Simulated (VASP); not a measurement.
# AgF (Pm-3m) in VASP: single point with r2SCAN

Aim: the single point of AgF with r2SCAN.

All numbers are computed with VASP 6.6.1; they aren't measurements. Logs are shortened: lines on timing, memory, paths and dates and some standing lists are left out, and cuts for length are marked.

### Step 1. The cell of the first run

It takes space group Pm-3m (No. 221, cubic). The conventional cell has a = 2.976 Å, b = 2.976 Å, c = 2.976 Å, α = 90.00°, β = 90.00°, γ = 90.00°. Ag (site symmetry m-3m) has 8 F at 2.58 Å and 6 Ag at 2.98 Å within 3.4 Å. Within 3.4 Å of F (site symmetry m-3m) lie 8 Ag at 2.58 Å and 6 F at 2.98 Å.

### Step 2. Single point, r2SCAN

Input file POSCAR:

```
AgF
1.0
    2.9756423061      0.0000000000      0.0000000000
    0.0000000000      2.9756423061      0.0000000000
    0.0000000000      0.0000000000      2.9756423061
Ag F
1 1
Direct
    0.0000000000      0.0000000000      0.0000000000
    0.5000000000      0.5000000000      0.5000000000
```

Input file INCAR.step1:

```
SYSTEM = AgF
PREC = Accurate ; ENCUT = 520
ISMEAR = -1 ; SIGMA = 0.02
LREAL = .False. ; LASPH = .True.
NELM = 100 ; NBANDS = 16
GGA = PE ; ALGO = Normal
EDIFF = 1E-4 ; LWAVE = .True.
LCHARG = .False.
```

Input file INCAR.step2:

```
SYSTEM = AgF
PREC = Accurate ; ENCUT = 520
EDIFF = 1E-7 ; ISMEAR = -1
SIGMA = 0.02 ; LREAL = .False.
LASPH = .True. ; NELM = 100
ALGO = Normal ; ISIF = 2
LWAVE = .False. ; LCHARG = .True.
METAGGA = R2SCAN ; LMIXTAU = .True.
LELF = .True. ; LVHAR = .True.
NBANDS = 16 ; ISTART = 1
```

Input file KPOINTS:

```
Automatic mesh
0
Gamma
  6 6 6
  0 0 0
```

Potentials or basis: VASP PAW PBE potentials, release 64 (Ag, F).

Launch:

```bash
cat potpaw_PBE.64/Ag/POTCAR potpaw_PBE.64/F/POTCAR > POTCAR
cp INCAR.step1 INCAR
mpirun -np 1 vasp_std > vasp.out
cp INCAR.step2 INCAR
mpirun -np 1 vasp_std > vasp.out
```

OUTCAR:

```text
SYSTEM = AgF
   PREC = Accurate
   ENCUT = 520
   EDIFF = 1E-7
   ISMEAR = -1
   LREAL = .False.
   LASPH = .True.
   NELM = 100
   ISIF = 2
   METAGGA = R2SCAN
   ISTART = 1

 ion  position               nearest neighbor table
   1  0.000  0.000  0.000-   2 2.58   2 2.58   2 2.58   2 2.58   2 2.58   2 2.58   2 2.58   2 2.58

   2  0.500  0.500  0.500-   1 2.58   1 2.58   1 2.58   1 2.58   1 2.58   1 2.58   1 2.58   1 2.58

  LATTYP: Found a simple cubic cell.
 ALAT       =     2.9756423061

  Lattice vectors:

 A1 = (   2.9756423061,   0.0000000000,   0.0000000000)
 A2 = (   0.0000000000,   2.9756423061,   0.0000000000)
 A3 = (   0.0000000000,   0.0000000000,   2.9756423061)

Analysis of symmetry for initial positions (statically):
=====================================================================
 Subroutine PRICEL returns:
 Original cell was already a primitive cell.

 Routine SETGRP: Setting up the symmetry group for a
 simple cubic supercell.

 Subroutine GETGRP returns: Found 48 space group operations
 (whereof 48 operations were pure point group operations)
 out of a pool of 48 trial point group operations.

The static configuration has the point symmetry O_h .

Analysis of symmetry for dynamics (positions and initial velocities):
=====================================================================
 Subroutine PRICEL returns:
 Original cell was already a primitive cell.

 Routine SETGRP: Setting up the symmetry group for a
 simple cubic supercell.

 Subroutine GETGRP returns: Found 48 space group operations
 (whereof 48 operations were pure point group operations)
 out of a pool of 48 trial point group operations.

The dynamic configuration has the point symmetry O_h .

 Subroutine INISYM returns: Found 48 space group operations
 (whereof 48 operations are pure point group operations),
 and found     1 'primitive' translations

----------------------------------------------------------------------------------------

                                     Primitive cell

  volume of cell :      26.3477

  direct lattice vectors                    reciprocal lattice vectors
     2.975642306  0.000000000  0.000000000     0.336061898  0.000000000  0.000000000
     0.000000000  2.975642306  0.000000000     0.000000000  0.336061898  0.000000000
     0.000000000  0.000000000  2.975642306     0.000000000  0.000000000  0.336061898

  length of vectors
     2.975642306  2.975642306  2.975642306     0.336061898  0.336061898  0.336061898

  position of ions in fractional coordinates (direct lattice)
     0.000000000  0.000000000  0.000000000
     0.500000000  0.500000000  0.500000000

  ion indices of the primitive-cell ions
   primitive index   ion index
                 1           1
                 2           2

----------------------------------------------------------------------------------------

 KPOINTS: Automatic mesh

Automatic generation of k-mesh.
 Grid dimensions read from file:
 generate k-points for:    6    6    6

 Generating k-lattice:

  Cartesian coordinates                     Fractional coordinates (reciprocal lattice)
     0.056010316  0.000000000  0.000000000     0.166666667  0.000000000  0.000000000
     0.000000000  0.056010316  0.000000000     0.000000000  0.166666667  0.000000000
     0.000000000  0.000000000  0.056010316     0.000000000  0.000000000  0.166666667

  Length of vectors
     0.056010316  0.056010316  0.056010316

  Shift w.r.t. Gamma in fractional coordinates (k-lattice)
     0.000000000  0.000000000  0.000000000

 Subroutine IBZKPT returns following result:
 ===========================================

 Found     20 irreducible k-points:

 Following reciprocal coordinates:
            Coordinates               Weight
  0.000000  0.000000  0.000000      1.000000
  0.166667  0.000000  0.000000      6.000000
  0.333333  0.000000  0.000000      6.000000
  0.500000  0.000000  0.000000      3.000000
  0.166667  0.166667  0.000000     12.000000
  0.333333  0.166667  0.000000     24.000000
[... 12 lines left out ...]
  0.500000  0.500000  0.333333      6.000000
  0.500000  0.500000  0.500000      1.000000
   k-points           NKPTS =     20   k-points in BZ     NKDIM =     20   number of bands    NBANDS=     16
   number of dos      NEDOS =    301   number of ions     NIONS =      2
   total plane-waves  NPLWV =  13824
   dimension x,y,z NGX =    24 NGY =   24 NGZ =   24
   dimension x,y,z NGXF=    48 NGYF=   48 NGZF=   48
   ions per type =               1   1
   NGX,Y,Z   is equivalent  to a cutoff of  13.41, 13.41, 13.41 a.u.
   NGXF,Y,Z  is equivalent  to a cutoff of  26.82, 26.82, 26.82 a.u.
 SYSTEM =  AgF
   PREC   = accura    normal or accurate (medium, high low for compatibility)
   ISTART =      1    job   : 0-new  1-cont  2-samecut
   ICHARG =      0    charge: 1-file 2-atom 10-const
   ISPIN  =      1    spin polarized calculation?
   LNONCOLLINEAR =      F non collinear calculations
   LSORBIT =      F    spin-orbit coupling
   LASPH  =      T    aspherical Exc in radial PAW
   ENCUT  =  520.0 eV  38.22 Ry    6.18 a.u.   5.53  5.53  5.53*2*pi/ulx,y,z
   NELM   =    100;   NELMIN=  2; NELMDL=  0     # of ELM steps
   EDIFF  = 0.1E-06   stopping-criterion for ELM
   LREAL  =      F    real-space projection
   EDIFFG = 0.1E-05   stopping-criterion for IOM
   NSW    =      0    number of steps for IOM
   IBRION =     -1    ionic relax: 0-MD 1-quasi-New 2-CG
   NFREE  =      0    steps in history (QN), initial steepest desc. (CG)
   ISIF   =      2    stress and relaxation
   ISYM   =      2    0-nonsym 1-usesym 2-fastsym
   POTIM  = 0.5000    time-step for ionic-motion
   TEBEG  =    0.0;   TEEND  =   0.0 temperature during run
   PSTRESS=    0.0 pullay stress
   NELECT =      18.0000    total number of electrons
   NUPDOWN=      -1.0000    fix difference up-down
   EMIN   =  10.00;   EMAX   =-10.00  energy-range for DOS
   EFERMI =   0.00;   METHOD = LEGACY
   ISMEAR =    -1;   SIGMA  =   0.02  broadening in eV -4-tet -1-fermi 0-gaus
   EFERMI_NEDOS =   21; number of points for ismear=-14 and -15
   IALGO  =     38    algorithm
   IMIX   =      4    mixing-type and parameters
     AMIX     =   0.40;   BMIX     =  1.00
     AMIX_MAG =   1.60;   BMIX_MAG =  1.00
  volume/ion in A,a.u.               =      13.17        88.90
  Fermi-wavevector in a.u.,A,eV,Ry     =   1.441844  2.724690 28.285344  2.078914
  Thomas-Fermi vector in A             =   2.560431
   LORBIT       =      0    0 simple, 1 ext, 2 COOP (PROOUT), +10 PAW based schemes
   METAGGA = R2SCAN    functional components
   LHFCALC =     F    Hartree Fock is set to
   AEXX    =    0.0000 exact exchange contribution
   IVDW    =     0    specifies the selected vdW correction
   LEPSILON=     F    determine dielectric tensor
   LRPA    =     F    only Hartree local field effects (RPA)
 non-spin polarized calculation
  energy-cutoff  :      520.00
  volume of cell :       26.35
 maximum number of plane-waves:       739
 NGX is ok and might be reduce to    24
   NGX = 11   NGY = 11   NGZ = 11

 number of electron      18.0000003 magnetization

 Free energy of the ion-electron system (eV)
  ---------------------------------------------------
  ext. energy  EPLUGINS =         0.00000000
  ---------------------------------------------------
  free energy    TOTEN  =       -26.73430604 eV

  energy without entropy =      -26.73377374  energy(sigma->0) =      -26.73403989

 E-fermi :   3.6527     XC(G=0): -12.0276

 val. band max:        3.6309153386   @ k =   0.5000   0.5000   0.5000
 cond. band min:       4.7011477534   @ k =   0.1667   0.0000   0.0000
 fundamental gap:      1.0702324147
 Fermi energy:         3.6527078806

 k-point     1 :       0.0000    0.0000    0.0000
  band No.  band energies     occupation
      1     -19.3847      2.00000
      2       0.8199      2.00000
      3       0.8199      2.00000
      4       0.8770      2.00000
      5       0.8770      2.00000
      6       0.8770      2.00000
[... 8 lines left out ...]
     15      21.6479      0.00000
     16      31.3448      0.00000

 k-point     2 :       0.1667    0.0000    0.0000
  band No.  band energies     occupation
      1     -19.3317      2.00000
      2      -0.2514      2.00000
      3       0.6810      2.00000
      4       0.6810      2.00000
      5       0.8732      2.00000
      6       1.5047      2.00000
[... 8 lines left out ...]
     15      24.6258      0.00000
     16      29.5923      0.00000

 k-point     3 :       0.3333    0.0000    0.0000
  band No.  band energies     occupation
      1     -19.2244      2.00000
      2      -1.4045      2.00000
      3       0.3500      2.00000
      4       0.3500      2.00000
      5       0.9819      2.00000
      6       2.4379      2.00000
[... 8 lines left out ...]
     15      27.3449      0.00000
     16      27.8614      0.00000

 k-point     4 :       0.5000    0.0000    0.0000
  band No.  band energies     occupation
      1     -19.1697      2.00000
      2      -1.8542      2.00000
      3       0.2040      2.00000
      4       0.2040      2.00000
      5       1.0376      2.00000
      6       2.9085      2.00000
[... 8 lines left out ...]
     15      27.2999      0.00000
     16      28.8841      0.00000

 k-point     5 :       0.1667    0.1667    0.0000
  band No.  band energies     occupation
      1     -19.2842      2.00000
      2      -0.3765      2.00000
      3       0.1184      2.00000
      4       0.6167      2.00000
      5       1.1762      2.00000
      6       1.8085      2.00000
[... 8 lines left out ...]
     15      26.1664      0.00000
     16      28.3907      0.00000

 k-point     6 :       0.3333    0.1667    0.0000
  band No.  band energies     occupation
      1     -19.1882      2.00000
      2      -1.1863      2.00000
      3       0.0582      2.00000
      4       0.4627      2.00000
      5       1.2375      2.00000
      6       2.5014      2.00000
[... 8 lines left out ...]
     15      27.3042      0.00000
     16      28.6259      0.00000

 k-point     7 :       0.5000    0.1667    0.0000
  band No.  band energies     occupation
      1     -19.1389      2.00000
      2      -1.5655      2.00000
      3       0.0301      2.00000
      4       0.3770      2.00000
      5       1.2330      2.00000
      6       2.7485      2.00000
[... 8 lines left out ...]
     15      27.4634      0.00000
     16      27.9270      0.00000

 k-point     8 :       0.3333    0.3333    0.0000
  band No.  band energies     occupation
      1     -19.1147      2.00000
      2      -0.8569      2.00000
      3      -0.3360      2.00000
      4       0.7043      2.00000
      5       1.4435      2.00000
      6       2.1425      2.00000
[... 8 lines left out ...]
     15      26.6465      0.00000
     16      27.7541      0.00000

 k-point     9 :       0.5000    0.3333    0.0000
  band No.  band energies     occupation
      1     -19.0770      2.00000
      2      -0.9063      2.00000
      3      -0.3180      2.00000
      4       0.8288      2.00000
      5       1.4333      2.00000
      6       1.9607      2.00000
[... 8 lines left out ...]
     15      26.7341      0.00000
     16      27.5165      0.00000
[... 96 lines left out ...]
 k-point    15 :       0.5000    0.3333    0.1667
  band No.  band energies     occupation
      1     -19.0386      2.00000
      2      -0.9651      2.00000
      3      -0.6099      2.00000
      4       0.2728      2.00000
      5       1.7961      2.00000
      6       2.1077      2.00000
[... 8 lines left out ...]
     15      24.7826      0.00000
     16      27.7680      0.00000

 k-point    16 :       0.5000    0.5000    0.1667
  band No.  band energies     occupation
      1     -19.0049      2.00000
      2      -0.7757      2.00000
      3      -0.7757      2.00000
      4       0.0461      2.00000
      5       1.8088      2.00000
      6       2.6140      2.00000
[... 8 lines left out ...]
     15      25.1383      0.00000
     16      25.1383      0.00000

 k-point    17 :       0.3333    0.3333    0.3333
  band No.  band energies     occupation
      1     -18.9999      2.00000
      2      -0.8872      2.00000
      3      -0.8872      2.00000
      4      -0.5107      2.00000
      5       2.3816      2.00000
      6       2.5797      2.00000
[... 8 lines left out ...]
     15      23.2991      0.00000
     16      25.6924      0.00000

 k-point    18 :       0.5000    0.3333    0.3333
  band No.  band energies     occupation
      1     -18.9605      2.00000
      2      -1.1279      2.00000
      3      -1.0425      2.00000
      4      -0.6302      2.00000
      5       2.6201      2.00000
      6       2.7497      2.00000
[... 8 lines left out ...]
     15      23.0444      0.00000
     16      24.7915      0.00000

 k-point    19 :       0.5000    0.5000    0.3333
  band No.  band energies     occupation
      1     -18.9207      2.00000
      2      -1.2195      2.00000
      3      -1.2195      2.00000
      4      -1.0054      2.00000
      5       2.8283      2.00000
      6       3.3244      2.00000
[... 8 lines left out ...]
     15      23.6369      0.00000
     16      23.6369      0.00000

 k-point    20 :       0.5000    0.5000    0.5000
  band No.  band energies     occupation
      1     -18.8776      2.00000
      2      -1.4061      2.00000
      3      -1.4061      2.00000
      4      -1.4061      2.00000
      5       3.4037      1.99999
      6       3.4037      1.99999
[... 8 lines left out ...]
     15      23.1910      0.00000
     16      23.1910      0.00000

------------------------ aborting loop because EDIFF is reached ----------------------------------------

  FORCE on cell =-STRESS in cart. coord.  units (eV):
  Direction    XX          YY          ZZ          XY          YZ          ZX
  --------------------------------------------------------------------------------------
  -------------------------------------------------------------------------------------
  Total        0.0006707      0.0006707      0.0006707     -0.0000000      0.0000000     -0.0000000
  in kB        0.0407862      0.0407862      0.0407862     -0.0000000      0.0000000     -0.0000000
  external PRESSURE =       0.0407862 kB  Pullay stress =       0.0000000 kB

 VOLUME and BASIS-vectors are now :
 -----------------------------------------------------------------------------
  energy-cutoff  :      520.00
  volume of cell :       26.35
      direct lattice vectors                 reciprocal lattice vectors
     2.975642306  0.000000000  0.000000000     0.336061898  0.000000000  0.000000000
     0.000000000  2.975642306  0.000000000     0.000000000  0.336061898  0.000000000
     0.000000000  0.000000000  2.975642306     0.000000000  0.000000000  0.336061898

 POSITION                                       TOTAL-FORCE (eV/Angst)
 -----------------------------------------------------------------------------------
      0.00000      0.00000      0.00000         0.000000      0.000000      0.000000
      1.48782      1.48782      1.48782         0.000000      0.000000      0.000000
 -----------------------------------------------------------------------------------
    total drift:                                0.000000      0.000000     -0.000000

  FREE ENERGIE OF THE ION-ELECTRON SYSTEM (eV)
  ---------------------------------------------------
  free  energy   TOTEN  =       -26.7343060353 eV

  energy  without entropy=      -26.7337737441  energy(sigma->0) =      -26.73403989
```

Run time: 58 s. Hardware: 1 thread of Intel Xeon 6975P-C, shared host; peak memory 0.12 GiB.

What came out:

| Property | Result |
| --- | --- |
| Free energy | -26.7343 eV |
| Pressure | 0.0 GPa |
| Band gap on the k mesh | zero (bands 9 and 10 overlap by 0.03 eV) |

Caveat: the PAW data sets were made with another functional, which shifts forces and pressure a little.
